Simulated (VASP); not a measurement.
Computed with PBEsol GGA, VASP's PBE PAW potentials (set 64) (plane waves; VASP 6.6.1).

VASP input:

### POSCAR
```
Si
1
    5.3778687047     0.0000000000     0.0000000000
   -0.0000000000     3.8679650070    -0.0000000000
   -0.0000000000     0.0000000000     3.8679650070
Si
4
Direct
  0.0000000000   0.0000000000   0.0000000000
  0.2500000000   0.0000000000   0.5000000000
  0.5000000000   0.5000000000   0.5000000000
  0.7500000000   0.5000000000   0.0000000000
```

**KPOINTS**
```
Automatic mesh
0
Gamma
4 5 5
0 0 0
```

**INCAR**
```
SYSTEM = Si
PREC = Accurate
ENCUT = 400
EDIFF = 1E-6
NELM = 100
ALGO = Normal
LREAL = .FALSE.
LASPH = .TRUE.
ISMEAR = 0
SIGMA = 0.05
GGA = PS
LWAVE = .FALSE.
LCHARG = .FALSE.
IBRION = 2
ISIF = 3
NSW = 60
EDIFFG = -0.02
```

POTCAR, in this order: Si (PBE.64 set). Program: vasp_std.

Output

**OSZICAR**
```
       N       E                     dE             d eps       ncg     rms          rms(c)
DAV:   1     0.237994124060E+02    0.23799E+02   -0.50822E+03   432   0.852E+02
DAV:   2    -0.215619941057E+02   -0.45361E+02   -0.41555E+02   652   0.129E+02
DAV:   3    -0.233623337152E+02   -0.18003E+01   -0.17744E+01   568   0.252E+01
DAV:   4    -0.233876126573E+02   -0.25279E-01   -0.25244E-01   516   0.389E+00
DAV:   5    -0.233882097272E+02   -0.59707E-03   -0.59612E-03   556   0.490E-01    0.699E+00
DAV:   6    -0.230794951370E+02    0.30871E+00   -0.14605E-01   476   0.211E+00    0.421E+00
DAV:   7    -0.229385975837E+02    0.14090E+00   -0.28353E-01   500   0.300E+00    0.247E-01
DAV:   8    -0.229397426198E+02   -0.11450E-02   -0.16050E-02   504   0.843E-01    0.917E-02
DAV:   9    -0.229398749791E+02   -0.13236E-03   -0.52058E-04   548   0.155E-01    0.783E-02
DAV:  10    -0.229399186491E+02   -0.43670E-04   -0.11712E-04   500   0.684E-02    0.336E-02
DAV:  11    -0.229399190913E+02   -0.44221E-06   -0.24111E-06   508   0.112E-02
   1 F= -.22939919E+02 E0= -.22939919E+02  d E =-.229399E+02
       N       E                     dE             d eps       ncg     rms          rms(c)
DAV:   1    -0.229411589604E+02   -0.12403E-02   -0.13671E-02   488   0.710E-01    0.557E-02
DAV:   2    -0.229411867060E+02   -0.27746E-04   -0.54188E-04   500   0.151E-01    0.339E-02
DAV:   3    -0.229411762575E+02    0.10449E-04   -0.27456E-05   524   0.321E-02    0.694E-03
DAV:   4    -0.229411768211E+02   -0.56358E-06   -0.11992E-06   308   0.825E-03
   2 F= -.22941177E+02 E0= -.22941177E+02  d E =-.125773E-02
       N       E                     dE             d eps       ncg     rms          rms(c)
DAV:   1    -0.229413574808E+02   -0.18122E-03   -0.40632E-03   480   0.387E-01    0.306E-02
DAV:   2    -0.229413654745E+02   -0.79938E-05   -0.16114E-04   496   0.823E-02    0.185E-02
DAV:   3    -0.229413625418E+02    0.29327E-05   -0.85660E-06   520   0.179E-02    0.383E-03
DAV:   4    -0.229413628471E+02   -0.30527E-06   -0.36548E-07   280   0.457E-03
   3 F= -.22941363E+02 E0= -.22941363E+02  d E =-.144376E-02
       N       E                     dE             d eps       ncg     rms          rms(c)
DAV:   1    -0.229415932484E+02   -0.23071E-03   -0.62728E-03   480   0.481E-01    0.700E-02
DAV:   2    -0.229415028157E+02    0.90433E-04   -0.20804E-04   488   0.945E-02    0.439E-02
DAV:   3    -0.229414475360E+02    0.55280E-04   -0.97290E-05   460   0.541E-02    0.127E-02
DAV:   4    -0.229414473823E+02    0.15372E-06   -0.31845E-06   476   0.126E-02
   4 F= -.22941447E+02 E0= -.22941447E+02  d E =-.845351E-04
       N       E                     dE             d eps       ncg     rms          rms(c)
DAV:   1    -0.229415203084E+02   -0.72772E-04   -0.94916E-04   484   0.187E-01    0.268E-02
DAV:   2    -0.229415076568E+02    0.12652E-04   -0.31599E-05   488   0.367E-02    0.169E-02
DAV:   3    -0.229415011944E+02    0.64624E-05   -0.14581E-05   460   0.210E-02    0.484E-03
DAV:   4    -0.229415013402E+02   -0.14573E-06   -0.42561E-07   264   0.486E-03
   5 F= -.22941501E+02 E0= -.22941501E+02  d E =-.138493E-03
```

**OUTCAR**
```
------------------------ aborting loop because EDIFF is reached ----------------------------------------
  FORCE on cell =-STRESS in cart. coord.  units (eV):
  Direction    XX          YY          ZZ          XY          YZ          ZX
  --------------------------------------------------------------------------------------
  Total        0.0039203     -0.0047328     -0.0047328      0.0000000      0.0000000      0.0000000
  in kB        0.0781543     -0.0943523     -0.0943523      0.0000000      0.0000000      0.0000000
  external PRESSURE =      -0.0368501 kB  Pullay stress =       0.0000000 kB
  volume of cell :       80.37
      direct lattice vectors                 reciprocal lattice vectors
     5.411395180 -0.000000000  0.000000000     0.184795227  0.000000000  0.000000000
    -0.000000000  3.853768808 -0.000000000     0.000000000  0.259486246  0.000000000
     0.000000000  0.000000000  3.853768808    -0.000000000 -0.000000000  0.259486246
 POSITION                                       TOTAL-FORCE (eV/Angst)
 -----------------------------------------------------------------------------------
      0.00000      0.00000      0.00000         0.000000      0.000000     -0.000000
      1.35285     -0.00000      1.92688        -0.000000     -0.000000      0.000000
      2.70570      1.92688      1.92688         0.000000      0.000000     -0.000000
      4.05855      1.92688      0.00000        -0.000000      0.000000      0.000000
 -----------------------------------------------------------------------------------
    total drift:                               -0.000000     -0.000000      0.000000
  FREE ENERGIE OF THE ION-ELECTRON SYSTEM (eV)
  ---------------------------------------------------
  free  energy   TOTEN  =       -22.9415013402 eV

  energy  without entropy=      -22.9415013402  energy(sigma->0) =      -22.94150134

 reached required accuracy - stopping structural energy minimisation
```
(Selected blocks of OUTCAR.)

### CONTCAR
```
Si
   1.00000000000000
     5.4113951802045657   -0.0000000000000000    0.0000000000000000
    -0.0000000000000000    3.8537688080413757   -0.0000000000000000
     0.0000000000000000    0.0000000000000000    3.8537688080413757
  Si
     4
Direct
     0.0000000000000000    0.0000000000000000    0.0000000000000000
     0.2500000000000000    0.0000000000000000    0.5000000000000000
     0.5000000000000000    0.5000000000000000    0.5000000000000000
     0.7500000000000000    0.5000000000000000    0.0000000000000000
```

The compound is Si in the diamond structure, set in a four-atom tetragonal cell. This run relaxes it. Only the tetragonal symmetry (I4₁/amd) was kept, so distortions that lower it aren't found and the cubic shape isn't enforced. The cell starts and ends slightly off cubic: the final 5.411 Å axis is shorter than √2 times the 3.854 Å ones. That is a numerical artefact, the 4×5×5 k-mesh being coarse and lacking cubic symmetry; unstrained diamond Si is cubic. The start is the result of an earlier pass.
